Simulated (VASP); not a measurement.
Consider the following.

```xyz
2
Lattice="1.8039 -3.1245 0.0000 1.8039 3.1245 0.0000 0.0000 0.0000 5.5563" Properties=species:S:1:pos:R:3 pbc="T T T"
Ho     1.8039     1.0415     1.3891
Ho     1.8039    -1.0415     4.1672
```

The numbers are results of PBE GGA, VASP's PBE PAW potentials (set 64) (plane waves; VASP), not measurements. Run with 480 eV cut-off, 12×12×6 Γ-centred mesh, first-order Methfessel-Paxton smearing of 0.10 eV, potentials Ho_3.

The 4f electrons are frozen in the core of the lanthanide potential, so the 4f levels and their magnetism are missing. Energy and stress use the plane-wave basis of the starting cell.

### Question
The ions, cell shape and volume at an external pressure of 15.0 GPa are relaxed. Give the cell that the relaxation ends in.

### Answer

```xyz
2
Lattice="1.6465 -2.8518 0.0000 1.6465 2.8518 0.0000 0.0000 0.0000 5.2257" Properties=species:S:1:pos:R:3 pbc="T T T"
Ho     1.6465     0.9506     1.3064
Ho     1.6465    -0.9506     3.9193
```
Space group P6_3/mmc (194), at a tolerance of 0.03 Å.

### Question
How do energy and volume change from the first to the last step?

### Answer
The energy (σ→0) changes by +275.6 meV/atom and the volume by -21.7 %, in 10 ionic steps.

| step | E(σ→0) (eV) | max force (eV/Å) | pressure (GPa) | volume (Å³) |
|---|---|---|---|---|
| 1 | -9.0300 | 0.000 | 0.12 | 62.63 |
| 2 | -6.9993 | 0.000 | 38.86 | 39.80 |
| 3 | -8.5192 | 0.000 | 14.49 | 49.57 |
| 4 | -8.4939 | 0.000 | 14.93 | 49.29 |
| 5 | -8.4707 | 0.000 | 15.33 | 49.05 |
| 6 | -8.4704 | 0.000 | 15.25 | 49.00 |
| 7 | -8.4650 | 0.000 | 15.24 | 48.93 |
| 8 | -8.4661 | 0.000 | 15.23 | 48.94 |
| 9 | -8.4936 | 0.000 | 14.73 | 49.23 |
| 10 | -8.4789 | 0.000 | 15.00 | 49.07 |

The crystal is elemental Ho, a metal, in the hcp structure. This run relaxes it under an external pressure of 15 GPa. Symmetry was kept, so distortions that lower it aren't found. Nor are other stackings of the close-packed layers, which real holmium takes at this pressure in place of hcp.
